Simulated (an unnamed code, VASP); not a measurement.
## GeCl2 in two plane-wave programs

One calculation is typed for both programs; each brings its own data sets. How far apart do they land? The cell is generated by rule, not measured, and may not be a known phase. The cell is taken from a series of runs on this material, whose earlier steps may have relaxed, scaled, displaced or heated it; both programs get it as it stands.

Method: plane waves, with VASP 6.6.1 beside it; PBEsol, in the unnamed code.

The structure was built from a prototype and need not be the compound's stable phase.

### Step 1. The structure

Symmetry: Cmcm, No. 63, orthorhombic system. Conventional cell: a = 6.785 Å, b = 7.105 Å, c = 6.525 Å, α = 90.00°, β = 90.00°, γ = 90.00°. Nearest to Ge lie 4 Cl at 2.53 Å. Nearest to Cl lie 2 Ge at 2.53 Å. Farther neighbours and most contacts between anions are not listed.

As a file:

```
Ge Cl
1.0
     3.39252   -3.55246    0.00000
     3.39252    3.55246    0.00000
     0.00000    0.00000    6.52482
Ge Cl
2 4
Direct
  0.15297 0.84703 0.25000
  0.84703 0.15297 0.75000
  0.23652 0.23652 0.50000
  0.76348 0.76348 0.00000
  0.23652 0.23652 0.00000
  0.76348 0.76348 0.50000
```

### Step 2. VASP: zone-centre phonons, PBEsol

Second derivatives magnify differences that forces hide, and they need a tight electronic threshold.

Lines of VASP's logs that name or quote its potential files are left out.

Contents of INCAR:

```
SYSTEM = GeCl2
PREC = Accurate
ENCUT = 500
EDIFF = 1E-08
NELM = 120
ISMEAR = 0
SIGMA = 0.01
LREAL = .FALSE.
ALGO = Normal
GGA = PS
NBANDS = 34
LORBIT = 11
LWAVE = .FALSE.
LCHARG = .FALSE.
ISIF = 2
IBRION = 8
LEPSILON = .TRUE.
LASPH = .TRUE.
GGA_COMPAT = .FALSE.
EFERMI = MIDGAP
KPAR = 2
```

Contents of POSCAR:

```
GeCl2
1.0
    3.3925195596     -3.5524600772      0.0000000000
    3.3925195596      3.5524600772      0.0000000000
    0.0000000000      0.0000000000      6.5248208627
Ge Cl
2 4
Direct
    0.1529740968      0.8470259032      0.2500000000
    0.8470259032      0.1529740968      0.7500000000
    0.2365247322      0.2365247322      0.5000000000
    0.7634752678      0.7634752678      0.0000000000
    0.2365247322      0.2365247322      0.0000000000
    0.7634752678      0.7634752678      0.5000000000
```

Contents of KPOINTS:

```
Automatic mesh
0
Gamma
4 4 4
0 0 0
```

PAW data sets: Ge_d and Cl (PBE family, release 64).

On the command line:

```bash
mpirun -np 2 vasp_std
```

Numbers of over 12 decimals in the logs are rounded to 6 here.

The log of the run:

```text
[banner, memory and clock lines left out]
running    2 mpi-ranks, on    1 nodes
 distrk:  each k-point on    1 cores,    2 groups
 distr:  one band on    1 cores,    1 groups

 POSCAR found type information on POSCAR GeCl
 POSCAR found :  2 types and       6 ions
|                                                                             |
|               ----> ADVICE to this user running VASP <----                  |
|                                                                             |
|     You enforced a specific xc type in the INCAR file but a different       |
|     [... a line on the potential file left out ...]
|     I HOPE YOU KNOW WHAT YOU ARE DOING!                                     |
|                                                                             |

 LDA part: xc-table for (Slater+PW92), standard interpolation
 POSCAR, INCAR and KPOINTS ok, starting setup
 FFT: planning ... GRIDC
 FFT: planning ... GRID_SOFT
 FFT: planning ... GRID
 WAVECAR not read
 entering main loop
       N       E                     dE             d eps       ncg     rms          rms(c)
DAV:   1     0.601486855744E+03    0.60149E+03   -0.25832E+04  1766   0.277E+03
DAV:   2     0.929967988676E+02   -0.50849E+03   -0.49541E+03  1556   0.755E+02
DAV:   3    -0.154743467559E+02   -0.10847E+03   -0.10550E+03  1750   0.198E+02
DAV:   4    -0.225081059481E+02   -0.70338E+01   -0.69864E+01  1632   0.612E+01
DAV:   5    -0.227278536086E+02   -0.21975E+00   -0.21932E+00  1746   0.109E+01    0.891E+00
DAV:   6    -0.220076215812E+02    0.72023E+00   -0.13483E+00  1976   0.871E+00    0.561E+00
DAV:   7    -0.219775025617E+02    0.30119E-01   -0.39963E-01  1788   0.311E+00    0.209E+00
DAV:   8    -0.219796116353E+02   -0.21091E-02   -0.58550E-02  1822   0.207E+00    0.235E-01
DAV:   9    -0.219796720329E+02   -0.60398E-04   -0.60341E-03  2036   0.691E-01    0.112E-01
DAV:  10    -0.219799694098E+02   -0.29738E-03   -0.67984E-04  1748   0.146E-01    0.569E-02
DAV:  11    -0.219801347967E+02   -0.16539E-03   -0.17166E-04  1686   0.671E-02    0.188E-02
DAV:  12    -0.219801531682E+02   -0.18372E-04   -0.26497E-05  1804   0.266E-02    0.766E-03
DAV:  13    -0.219801624606E+02   -0.92925E-05   -0.11289E-05  1514   0.188E-02    0.271E-03
DAV:  14    -0.219801629959E+02   -0.53530E-06   -0.11851E-06  1774   0.514E-03    0.184E-03
DAV:  15    -0.219801632522E+02   -0.25629E-06   -0.54795E-07  1322   0.289E-03    0.820E-04
DAV:  16    -0.219801632424E+02    0.97880E-08   -0.11279E-08  1294   0.593E-04
   1 F= -.21980163E+02 E0= -.21980163E+02  d E =0.000000E+00
 Linear response reoptimize wavefunctions to high precision
DAV:   1    -0.219801632542E+02   -0.11819E-07   -0.55107E-09  1094   0.658E-04
DAV:   2    -0.219801632541E+02    0.13915E-09   -0.34333E-10   728   0.158E-04
DAV:   3    -0.219801632542E+02   -0.63665E-10   -0.62400E-11   714   0.792E-05
 Linear response G [H, r] |phi>, progress :
  Direction:   1
       N       E                     dE             d eps       ncg     rms
RMM:   1    -0.846599037807E+02   -0.84660E+02    0.27980E+03  1539   0.809E+02
RMM:   2    -0.152995701940E+03   -0.68336E+02   -0.21095E+02  2854   0.537E+01
RMM:   3    -0.155463225975E+03   -0.24675E+01   -0.83055E+00  3164   0.129E+01
RMM:   4    -0.155516380646E+03   -0.53155E-01   -0.42970E-01  3155   0.276E+00
RMM:   5    -0.155520117538E+03   -0.37369E-02   -0.37449E-02  3208   0.755E-01
RMM:   6    -0.155520366244E+03   -0.24871E-03   -0.25138E-03  3204   0.210E-01
RMM:   7    -0.155520412722E+03   -0.46478E-04   -0.34967E-04  3160   0.665E-02
RMM:   8    -0.155520417402E+03   -0.46798E-05   -0.48445E-04  3010   0.239E-02
RMM:   9    -0.155520420374E+03   -0.29720E-05    0.43988E-05  2872   0.110E-02
RMM:  10    -0.155520417986E+03    0.23875E-05    0.61972E-04  2911   0.700E-03
RMM:  11    -0.155520419963E+03   -0.19771E-05   -0.87234E-05  2958   0.596E-03
RMM:  12    -0.155520420131E+03   -0.16722E-06    0.47910E-05  3059   0.583E-03
RMM:  13    -0.155520418316E+03    0.18151E-05   -0.70939E-05  3129   0.577E-03
RMM:  14    -0.155520417948E+03    0.36760E-06    0.10940E-04  3171   0.552E-03
 Linear response G [H, r] |phi>, progress :
  Direction:   2
       N       E                     dE             d eps       ncg     rms
RMM:   1    -0.848047691570E+02   -0.84805E+02    0.29165E+03  1563   0.842E+02
RMM:   2    -0.153206546381E+03   -0.68402E+02   -0.24885E+02  2979   0.556E+01
RMM:   3    -0.155432975622E+03   -0.22264E+01   -0.79834E+00  3162   0.124E+01
RMM:   4    -0.155477787745E+03   -0.44812E-01   -0.54843E-01  3111   0.297E+00
RMM:   5    -0.155478199504E+03   -0.41176E-03   -0.37169E-02  3244   0.794E-01
RMM:   6    -0.155478534704E+03   -0.33520E-03   -0.25742E-03  3253   0.218E-01
RMM:   7    -0.155478563632E+03   -0.28927E-04   -0.39742E-04  3325   0.718E-02
[...]
RMM:  12    -0.197342680910E+00   -0.16673E-06   -0.28896E-07  4555   0.430E-04    0.635E-05
RMM:  13    -0.197342671815E+00    0.90950E-08   -0.19936E-07  4643   0.283E-04    0.786E-05
RMM:  14    -0.197342905218E+00   -0.23340E-06   -0.14101E-07  4280   0.194E-04    0.548E-05
RMM:  15    -0.197342844654E+00    0.60564E-07   -0.90122E-08  4209   0.133E-04    0.687E-05
RMM:  16    -0.197342821511E+00    0.23143E-07   -0.58701E-08  4400   0.940E-05    0.764E-05
[...]
RMM:   6    -0.199749939059E+00   -0.89895E-04   -0.62473E-05  3500   0.170E-02    0.361E-03
RMM:   7    -0.199749255128E+00    0.68393E-06    0.16162E-04  3320   0.723E-03    0.860E-04
RMM:   8    -0.199764818186E+00   -0.15563E-04   -0.64167E-06  3501   0.363E-03    0.410E-04
RMM:   9    -0.199761003894E+00    0.38143E-05    0.61976E-05  3464   0.166E-03    0.214E-04
RMM:  10    -0.199767742676E+00   -0.67388E-05    0.10476E-05  3528   0.859E-04    0.452E-05
RMM:  11    -0.199768212801E+00   -0.47012E-06    0.69534E-06  3570   0.460E-04    0.593E-05
RMM:  12    -0.199769111882E+00   -0.89908E-06    0.11848E-06  3591   0.267E-04    0.314E-05
RMM:  13    -0.199769076239E+00    0.35643E-07    0.29432E-06  3697   0.161E-04    0.157E-05
RMM:  14    -0.199769569791E+00   -0.49355E-06   -0.30701E-07  3535   0.101E-04    0.530E-06
RMM:  15    -0.199769410765E+00    0.15903E-06    0.63162E-07  3297   0.663E-05    0.757E-06
RMM:  16    -0.199769520745E+00   -0.10998E-06    0.25453E-08  3557   0.421E-05    0.503E-06
RMM:  17    -0.199769516370E+00    0.43756E-08    0.15164E-07  3296   0.277E-05    0.590E-06
RMM:  18    -0.199769448401E+00    0.67969E-07   -0.74762E-08  3794   0.281E-05    0.168E-05
RMM:  19    -0.199769593148E+00   -0.14475E-06   -0.11150E-07  3852   0.227E-05    0.307E-06
RMM:  20    -0.199769593270E+00   -0.12171E-09   -0.54680E-08  3623   0.109E-05    0.261E-06
 first order change of Fermi-energy  -0.52433E-02
 force on displaced ion       1 direction 3 :   0.000  -0.000  -4.505
 Born effective charge ion    1 direction 3 :   0.000   0.000   4.133
 Linear response progress:
  Degree of freedom:   4/  6
       N       E                     dE             d eps       ncg     rms          rms(c)
RMM:   1    -0.201667814906E+00   -0.20167E+00    0.13803E-03  3484   0.189E+00
RMM:   2    -0.199154137903E+00    0.25137E-02   -0.11125E-02  2879   0.467E-01    0.137E-01
RMM:   3    -0.199492375881E+00   -0.33824E-03   -0.48362E-04  2910   0.107E-01    0.706E-02
RMM:   4    -0.199742311354E+00   -0.24994E-03   -0.49510E-05  3203   0.333E-02    0.261E-02
RMM:   5    -0.199830028550E+00   -0.87717E-04   -0.13374E-05  3046   0.142E-02    0.554E-03
RMM:   6    -0.199810808119E+00    0.19220E-04    0.12647E-07  3179   0.406E-03    0.280E-03
RMM:   7    -0.199809728121E+00    0.10800E-05    0.66094E-08  2946   0.216E-03    0.600E-04
RMM:   8    -0.199813786319E+00   -0.40582E-05    0.16954E-07  3247   0.755E-04    0.203E-04
RMM:   9    -0.199814363047E+00   -0.57673E-06    0.25232E-07  3157   0.289E-04    0.657E-05
RMM:  10    -0.199814274208E+00    0.88838E-07    0.24780E-07  3230   0.113E-04    0.210E-05
RMM:  11    -0.199814242257E+00    0.31952E-07   -0.10673E-08  3140   0.535E-05    0.699E-06
RMM:  12    -0.199814246029E+00   -0.37722E-08   -0.34286E-08  3471   0.221E-05    0.329E-06
 first order change of Fermi-energy  -0.18420E+00
 force on displaced ion       3 direction 1 :  -4.133   0.000   0.000
 Born effective charge ion    3 direction 1 :  -1.408   0.000   0.000
 Linear response progress:
  Degree of freedom:   5/  6
       N       E                     dE             d eps       ncg     rms          rms(c)
RMM:   1    -0.200850910945E+00   -0.20085E+00    0.30216E-03  5374   0.185E+00
RMM:   2    -0.199126305952E+00    0.17246E-02   -0.10941E-02  4149   0.506E-01    0.799E-02
RMM:   3    -0.199462534467E+00   -0.33623E-03   -0.23540E-04  4249   0.126E-01    0.388E-02
RMM:   4    -0.199706493450E+00   -0.24396E-03    0.12422E-04  4380   0.515E-02    0.114E-02
RMM:   5    -0.199760973193E+00   -0.54480E-04    0.10569E-04  4669   0.187E-02    0.467E-03
RMM:   6    -0.199774458473E+00   -0.13485E-04    0.14020E-05  4785   0.696E-03    0.211E-03
RMM:   7    -0.199774606609E+00   -0.14814E-06    0.73463E-06  4693   0.274E-03    0.493E-04
RMM:   8    -0.199775075341E+00   -0.46873E-06    0.23231E-06  4616   0.991E-04    0.188E-04
RMM:   9    -0.199775949078E+00   -0.87374E-06    0.44537E-07  4643   0.519E-04    0.552E-05
RMM:  10    -0.199775853914E+00    0.95164E-07    0.12721E-07  4789   0.190E-04    0.433E-05
RMM:  11    -0.199775708959E+00    0.14495E-06   -0.14528E-07  4553   0.114E-04    0.983E-06
RMM:  12    -0.199775747116E+00   -0.38156E-07   -0.16602E-08  4955   0.387E-05    0.462E-06
RMM:  13    -0.199775798325E+00   -0.51209E-07    0.33279E-08  4619   0.199E-05    0.192E-06
RMM:  14    -0.199775774286E+00    0.24039E-07    0.89823E-08  4685   0.839E-06    0.918E-07
RMM:  15    -0.199775774894E+00   -0.60816E-09    0.11559E-09  4391   0.455E-06    0.439E-07
 first order change of Fermi-energy  -0.12251E-04
 force on displaced ion       3 direction 2 :  -0.000  -1.887  -1.164
 Born effective charge ion    3 direction 2 :   0.000  -0.958  -1.047
 Linear response progress:
  Degree of freedom:   6/  6
       N       E                     dE             d eps       ncg     rms          rms(c)
RMM:   1    -0.207473300439E+00   -0.20747E+00    0.10258E-02  5356   0.192E+00
RMM:   2    -0.205217433572E+00    0.22559E-02   -0.12151E-02  4156   0.553E-01    0.113E-01
RMM:   3    -0.205604555351E+00   -0.38712E-03   -0.89700E-06  4287   0.155E-01    0.527E-02
RMM:   4    -0.205888374059E+00   -0.28382E-03    0.38381E-04  4300   0.648E-02    0.140E-02
RMM:   5    -0.205902350240E+00   -0.13976E-04    0.40870E-04  4463   0.246E-02    0.434E-03
RMM:   6    -0.205931401786E+00   -0.29052E-04    0.14003E-04  4865   0.117E-02    0.238E-03
RMM:   7    -0.205947621284E+00   -0.16219E-04    0.17620E-05  4664   0.363E-03    0.514E-04
RMM:   8    -0.205947790024E+00   -0.16874E-06    0.61245E-06  4716   0.129E-03    0.287E-04
RMM:   9    -0.205948934532E+00   -0.11445E-05    0.15870E-06  4733   0.622E-04    0.380E-05
RMM:  10    -0.205948978004E+00   -0.43472E-07    0.86292E-07  4901   0.197E-04    0.320E-05
RMM:  11    -0.205948866851E+00    0.11115E-06    0.23839E-07  4639   0.118E-04    0.154E-05
RMM:  12    -0.205948899258E+00   -0.32407E-07    0.23907E-08  4948   0.409E-05    0.734E-06
RMM:  13    -0.205948955395E+00   -0.56138E-07    0.15341E-08  4640   0.256E-05    0.346E-06
RMM:  14    -0.205948936877E+00    0.18519E-07    0.34985E-08  4740   0.935E-06    0.106E-06
RMM:  15    -0.205948935442E+00    0.14344E-08    0.21060E-08  4533   0.501E-06    0.624E-07
 first order change of Fermi-energy   0.35150E-05
 force on displaced ion       3 direction 3 :   0.001  -1.204  -3.076
 Born effective charge ion    3 direction 3 :  -0.000  -0.427  -2.075
 Born effective charges drift removed
 Linear response finished
```

[end of part 1 of 3]

[Lines on the potential files, build, host, timing and source positions are cut from VASP's logs without a mark.]

[Logs are printed without paths, hosts, clocks, repeated set-up lines and the standing remarks that a program may print on its own settings, such as how far it seeks lower states.]

[Hosts, paths, dates, database ids (printed as entryN), source tags and the programs' standing remarks are cut or masked in the printed files.]

[VASP runs that did not converge can be left out without a line of their own.]
